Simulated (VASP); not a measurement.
# LaSi2Ru2 (I4/mmm) in VASP: single point with r2SCAN

Aim: the single point of LaSi2Ru2 with r2SCAN.

Everything below comes from runs of VASP 6.6.1. Logs are shortened: lines on timing, memory, paths and dates and some standing lists are left out, and cuts for length are marked.

### Step 1. The cell of the first run

It takes space group I4/mmm (No. 139, tetragonal). Conventional cell: a = 4.160 Å, b = 4.160 Å, c = 10.437 Å, α = 90.00°, β = 90.00°, γ = 90.00°. La (site symmetry 4/mmm) has 10 Si at 3.20 to 3.97 Å and 8 Ru at 3.34 Å and 4 La at 4.16 Å within 4.2 Å. Si (site symmetry 4mm) has 4 Ru at 2.48 Å and 1 Si at 2.50 Å and 4 La at 3.20 Å within 3.3 Å. Ru (site symmetry -4m2) has 4 Si at 2.48 Å and 4 Ru at 2.94 Å and 4 La at 3.34 Å within 3.4 Å.

### Step 2. Single point, r2SCAN

Input file POSCAR:

```
LaSi2Ru2
1.0
    0.0000000000      4.1604670000      0.0000000000
    4.1604670000      0.0000000000      0.0000000000
    2.0802330000      2.0802330000     -5.2187040000
La Si Ru
1 2 2
Direct
    0.0000000000      0.0000000000      0.0000000000
    0.3800000000      0.3800000000      0.2400000000
    0.6200000000      0.6200000000      0.7600000000
    0.7500000000      0.2500000000      0.5000000000
    0.2500000000      0.7500000000      0.5000000000
```

Input file INCAR.step1:

```
SYSTEM = LaSi2Ru2
PREC     = Accurate       ! precision mode
ENCUT    = 550            ! plane-wave cutoff, eV
ISMEAR   = -1             ! smearing method
SIGMA    = 0.1            ! smearing width, eV
LREAL    = .FALSE.        ! projectors in reciprocal space
LASPH    = .TRUE.         ! aspherical terms in the spheres
NELM     = 200            ! most SCF steps
NBANDS   = 32             ! bands
GGA      = PE             ! functional
ALGO     = Normal         ! electronic algorithm
EDIFF    = 1E-5           ! SCF threshold, eV
LWAVE    = .TRUE.         ! write WAVECAR
LCHARG   = .FALSE.        ! write CHGCAR
GGA_COMPAT= .FALSE.      
LMAXMIX  = 6              ! l up to which the mixer works
```

Input file INCAR.step2:

```
SYSTEM = LaSi2Ru2
PREC     = Accurate       ! precision mode
ENCUT    = 550            ! plane-wave cutoff, eV
EDIFF    = 1E-6           ! SCF threshold, eV
ISMEAR   = -1             ! smearing method
SIGMA    = 0.1            ! smearing width, eV
LREAL    = .FALSE.        ! projectors in reciprocal space
LASPH    = .TRUE.         ! aspherical terms in the spheres
NELM     = 200            ! most SCF steps
ALGO     = Normal         ! electronic algorithm
ISIF     = 2              ! what is computed and relaxed
LWAVE    = .FALSE.        ! write WAVECAR
LCHARG   = .FALSE.        ! write CHGCAR
METAGGA  = R2SCAN         ! meta-GGA
LMIXTAU  = .TRUE.       
NBANDS   = 32             ! bands
ISTART   = 1            
GGA_COMPAT= .FALSE.      
LMAXMIX  = 6              ! l up to which the mixer works
```

Input file KPOINTS:

```
Automatic mesh
0
G
  5 5 5
  0 0 0
```

Potentials or basis: VASP PAW PBE potentials, release 64 (La, Si, Ru_pv).

Command:

```sh
$ cat potpaw_PBE.64/La/POTCAR potpaw_PBE.64/Si/POTCAR potpaw_PBE.64/Ru_pv/POTCAR > POTCAR
$ cp INCAR.step1 INCAR
$ mpirun -np 1 vasp_std > vasp.out
$ cp INCAR.step2 INCAR
$ mpirun -np 1 vasp_std > vasp.out
```

OUTCAR:

```text
SYSTEM = LaSi2Ru2
   PREC = Accurate
   ENCUT = 550
   EDIFF = 1E-6
   ISMEAR = -1
   LREAL = .FALSE.
   LASPH = .TRUE.
   NELM = 200
   ISIF = 2
   METAGGA = R2SCAN
   ISTART = 1

 ion  position               nearest neighbor table
   1  0.000  0.000  0.000-   2 3.20   3 3.20   3 3.20   3 3.20   2 3.20   2 3.20   3 3.20   2 3.20
                             5 3.34   4 3.34   5 3.34   4 3.34   4 3.34   5 3.34   5 3.34   4 3.34
   2  0.380  0.380  0.240-   4 2.48   5 2.48   5 2.48   4 2.48   3 2.50   1 3.20   1 3.20   1 3.20
                             1 3.20
   3  0.620  0.620  0.760-   4 2.48   5 2.48   5 2.48   4 2.48   2 2.50   1 3.20   1 3.20   1 3.20
                             1 3.20
   4  0.750  0.250  0.500-   2 2.48   3 2.48   2 2.48   3 2.48   5 2.94   5 2.94   5 2.94   5 2.94
                             1 3.34   1 3.34   1 3.34   1 3.34
   5  0.250  0.750  0.500-   2 2.48   3 2.48   2 2.48   3 2.48   4 2.94   4 2.94   4 2.94   4 2.94
                             1 3.34   1 3.34   1 3.34   1 3.34

  LATTYP: Found a body centered tetragonal cell.
 ALAT       =     4.1604670000
 C/A-ratio  =     2.5087106808

  Lattice vectors:

 A1 = (  -2.0802330000,   2.0802340000,   5.2187040000)
 A2 = (   2.0802340000,  -2.0802330000,   5.2187040000)
 A3 = (   2.0802330000,   2.0802330000,  -5.2187040000)

Analysis of symmetry for initial positions (statically):
=====================================================================
 Subroutine PRICEL returns:
 Original cell was already a primitive cell.

 Routine SETGRP: Setting up the symmetry group for a
 body centered tetragonal supercell.

 Subroutine GETGRP returns: Found 16 space group operations
 (whereof 16 operations were pure point group operations)
 out of a pool of 16 trial point group operations.

The static configuration has the point symmetry D_4h.

Analysis of symmetry for dynamics (positions and initial velocities):
=====================================================================
 Subroutine PRICEL returns:
 Original cell was already a primitive cell.

 Routine SETGRP: Setting up the symmetry group for a
 body centered tetragonal supercell.

 Subroutine GETGRP returns: Found 16 space group operations
 (whereof 16 operations were pure point group operations)
 out of a pool of 16 trial point group operations.

The dynamic configuration has the point symmetry D_4h.

 Subroutine INISYM returns: Found 16 space group operations
 (whereof 16 operations are pure point group operations),
 and found     1 'primitive' translations

----------------------------------------------------------------------------------------

                                     Primitive cell
[... 94 lines left out ...]
   IBRION =     -1    ionic relax: 0-MD 1-quasi-New 2-CG
   NFREE  =      0    steps in history (QN), initial steepest desc. (CG)
   ISIF   =      2    stress and relaxation
   ISYM   =      2    0-nonsym 1-usesym 2-fastsym
   POTIM  = 0.5000    time-step for ionic-motion
   TEBEG  =    0.0;   TEEND  =   0.0 temperature during run
   PSTRESS=    0.0 pullay stress
   NELECT =      47.0000    total number of electrons
   NUPDOWN=      -1.0000    fix difference up-down
   EMIN   =  10.00;   EMAX   =-10.00  energy-range for DOS
   EFERMI =   0.00;   METHOD = LEGACY
   ISMEAR =    -1;   SIGMA  =   0.10  broadening in eV -4-tet -1-fermi 0-gaus
   EFERMI_NEDOS =   21; number of points for ismear=-14 and -15
   IALGO  =     38    algorithm
   IMIX   =      4    mixing-type and parameters
     AMIX     =   0.40;   BMIX     =  1.00
     AMIX_MAG =   1.60;   BMIX_MAG =  1.00
  volume/ion in A,a.u.               =      18.07       121.92
  Fermi-wavevector in a.u.,A,eV,Ry     =   1.316715  2.488231 23.588949  1.733739
  Thomas-Fermi vector in A             =   2.446808
   LORBIT       =      0    0 simple, 1 ext, 2 COOP (PROOUT), +10 PAW based schemes
   METAGGA = R2SCAN    functional components
   LHFCALC =     F    Hartree Fock is set to
   AEXX    =    0.0000 exact exchange contribution
   IVDW    =     0    specifies the selected vdW correction
   LEPSILON=     F    determine dielectric tensor
   LRPA    =     F    only Hartree local field effects (RPA)
 non-spin polarized calculation
  energy-cutoff  :      550.00
  volume of cell :       90.33
 maximum number of plane-waves:      2656
   NGX = 15   NGY = 15   NGZ = 23

 number of electron      47.0000008 magnetization

 Free energy of the ion-electron system (eV)
  ---------------------------------------------------
  ext. energy  EPLUGINS =         0.00000000
  ---------------------------------------------------
  free energy    TOTEN  =      -102.28796704 eV

  energy without entropy =     -102.16902312  energy(sigma->0) =     -102.22849508

 E-fermi :   9.6998     XC(G=0): -12.3654

 val. band max:        9.6057227201   @ k =   0.4000   0.4000   0.0000
 cond. band min:       9.7128122890   @ k =  -0.2000   0.2000   0.0000
 fundamental gap:      0.1070895689
 Fermi energy:         9.6997622073

 k-point     1 :       0.0000    0.0000    0.0000
  band No.  band energies     occupation
      1     -33.8632      2.00000
      2     -33.8632      2.00000
      3     -33.7471      2.00000
      4     -33.6910      2.00000
      5     -33.6369      2.00000
      6     -33.6369      2.00000
[... 619 lines left out ...]
     31      12.7339      0.00000
     32      12.8203      0.00000

------------------------ aborting loop because EDIFF is reached ----------------------------------------

  FORCE on cell =-STRESS in cart. coord.  units (eV):
  Direction    XX          YY          ZZ          XY          YZ          ZX
  --------------------------------------------------------------------------------------
  -------------------------------------------------------------------------------------
  Total       -1.8247291     -1.8247291     -6.3363616     -0.0000000     -0.0000006     -0.0000006
  in kB      -32.3639978    -32.3639978   -112.3837984     -0.0000000     -0.0000108     -0.0000108
  external PRESSURE =     -59.0372647 kB  Pullay stress =       0.0000000 kB

 VOLUME and BASIS-vectors are now :
 -----------------------------------------------------------------------------
  energy-cutoff  :      550.00
  volume of cell :       90.33
      direct lattice vectors                 reciprocal lattice vectors
     0.000000000  4.160467000  0.000000000     0.000000000  0.240357633  0.095809205
     4.160467000  0.000000000  0.000000000     0.240357633  0.000000000  0.095809205
     2.080233000  2.080233000 -5.218704000     0.000000000  0.000000000 -0.191618455

 POSITION                                       TOTAL-FORCE (eV/Angst)
 -----------------------------------------------------------------------------------
      0.00000      0.00000      0.00000         0.000000     -0.000000      0.000000
      2.08023      2.08023     -1.25249        -0.000000     -0.000000     -2.381031
      4.16047      4.16047     -3.96622         0.000000      0.000000      2.381031
      2.08023      4.16047     -2.60935        -0.000000      0.000000      0.000000
      4.16047      2.08023     -2.60935        -0.000000     -0.000000      0.000000
 -----------------------------------------------------------------------------------
    total drift:                               -0.000000     -0.000000      0.000000

  FREE ENERGIE OF THE ION-ELECTRON SYSTEM (eV)
  ---------------------------------------------------
  free  energy   TOTEN  =      -102.2879670418 eV

  energy  without entropy=     -102.1690231169  energy(sigma->0) =     -102.22849508
```

OSZICAR.step1:

```text
N       E                     dE             d eps       ncg     rms          rms(c)
DAV:   1     0.455056953853E+03    0.45506E+03   -0.23046E+04  1424   0.210E+03
DAV:   2     0.156371459057E+02   -0.43942E+03   -0.40635E+03  1304   0.438E+02
DAV:   3    -0.358251129777E+02   -0.51462E+02   -0.46796E+02  1576   0.135E+02
DAV:   4    -0.400147980561E+02   -0.41897E+01   -0.38493E+01  2120   0.340E+01
DAV:   5    -0.401552220050E+02   -0.14042E+00   -0.13951E+00  1624   0.576E+00    0.178E+01
DAV:   6    -0.402133495460E+02   -0.58128E-01   -0.33254E+01  1776   0.311E+01    0.939E+00
DAV:   7    -0.381480556740E+02    0.20653E+01   -0.10476E+01  1704   0.194E+01    0.451E+00
DAV:   8    -0.381577401282E+02   -0.96845E-02   -0.97648E-01  1840   0.509E+00    0.153E+00
DAV:   9    -0.381399986239E+02    0.17742E-01   -0.12828E-01  1800   0.216E+00    0.514E-01
DAV:  10    -0.381402486601E+02   -0.25004E-03   -0.11268E-02  1976   0.732E-01    0.149E-01
DAV:  11    -0.381400510285E+02    0.19763E-03   -0.15071E-03  1848   0.254E-01    0.657E-02
DAV:  12    -0.381400701489E+02   -0.19120E-04   -0.17052E-04  1832   0.629E-02    0.328E-02
DAV:  13    -0.381400661392E+02    0.40097E-05   -0.82452E-05  1704   0.661E-02
   1 F= -.38140066E+02 E0= -.38075974E+02  d E =-.128184E+00
```

It took 3.4 min on 1 thread of Intel Xeon (Emerald Rapids), shared host; peak memory 0.27 GiB.

What came out:

* Free energy: -102.2880 eV
* Pressure: -5.9 GPa
* Largest force: 2.381 eV/Å
* Band gap on the k mesh: zero (an odd number of electrons rules out a gap without spin polarisation)

Forces on the atoms (eV/Å):
```
La   0.000  0.000  0.000
Si   0.000  0.000 -2.381
Si   0.000  0.000  2.381
Ru   0.000  0.000  0.000
Ru   0.000  0.000  0.000
```

Caveat: the stress differs along the axes, from -11 to -3 GPa; the PAW data sets were made with another functional, which shifts forces and pressure a little; spin-orbit coupling is left out, which moves the levels of the heavy elements.

The gap in the log of VASP goes by the Fermi energy; the results here count the filled bands.